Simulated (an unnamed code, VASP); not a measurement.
NaY: VASP beside the unnamed code

File INCAR:

```
SYSTEM = NaY
PREC = Accurate
ENCUT = 600
EDIFF = 1E-6
ISMEAR = 0
SIGMA = 0.1
LREAL = .FALSE.
LASPH = .TRUE.
NELM = 100
ALGO = Normal
ISIF = 3
LWAVE = .FALSE.
LCHARG = .FALSE.
GGA = PE
IBRION = 2
NSW = 90
EDIFFG = -0.04
```

The input KPOINTS:

```
regular mesh
0
G
  6 6 6
  0 0 0
```

POSCAR

```
NaY
1.0
    3.6092547700      0.0000000000      0.0000000000
    0.0000000000      3.6092547700      0.0000000000
    0.0000000000      0.0000000000      3.6092547700
Na Y
1 1
Direct
    0.5000000000      0.5000000000      0.5000000000
    0.0000000000      0.0000000000      0.0000000000
```

Input for the unnamed code:

```yaml
crystal:
  lattice:
    - [3.60925477, 0.0, 0.0]
    - [0.0, 3.60925477, 0.0]
    - [0.0, 0.0, 3.60925477]
  atoms:
    - { symbol: Na, position: [0.5, 0.5, 0.5] }
    - { symbol: "Y", position: [0.0, 0.0, 0.0] }
basis:
  ecutwfc: 420
kpoints:
  mp_grid: { grid: [6, 6, 6] }
hamiltonian:
  xc: pbe
scf:
  occupations: { method: gaussian, width: 0.1 }
  lower_state_search: "off"
output:
  forces: true
  stress: true
  eigenvalues: true
relax:
  adjacent_minimum: "off"
  f_tol: 0.04
  max_steps: 70
  cell: { stress_tol: 0.4 }
```

Change from the starting cell: species swapped into the SmCd type (Pm-3m, No. 221).

Alike in both runs: task relaxation of cell and atoms; functional PBE; k mesh 6 × 6 × 6; occupations gaussian, width 0.1 eV; no spin polarisation.

```csv
,VASP,unnamed code
version,VASP 6.6.1,unnamed code
potentials or method,"VASP PAW PBE potentials, release 64 (Na_pv, Y_sv)","scalar-relativistic, plane waves, PAW"
plane-wave cutoff (eV),600,420
valence electrons in the cell,18,20
```

```tsv
	VASP	unnamed code	unnamed code less VASP
gap on the k mesh at the Fermi level, each at its own relaxed structure (eV)	none	none	-
relaxed volume (Å³/atom)	32.28	31.81	-0.469
relaxed cell length with the largest relative difference (Å)	4.012	3.992	-0.0195
energy change over the relaxation (meV/atom)	-288	-289	-0.9
```

A gap of «none» marks a metal or a gap that the smearing closes. The two sets of potentials don't hold the same shells in valence.

Caveats: the volume moved by over 15 %.

Cost of the runs:

|  | VASP | unnamed code |
| --- | --- | --- |
| wall time | not given | 5.6 s |
| run on | 1 core | 1 thread |
| processor | Intel Xeon 6975P-C (Granite Rapids) | Arm Neoverse V1 |
| launch command | `mpirun -np 1 vasp_std > vasp.out` | `dft run input.yaml --threads 1 --pin off --max-ram 2048MiB --backend cpu --events-out ev --progress --plain --runs-dir out` |

Each run was timed once on a host shared with other jobs, which can slow it. The unnamed code's time covers its whole relaxation, of 5 steps. The unnamed code was a development build.
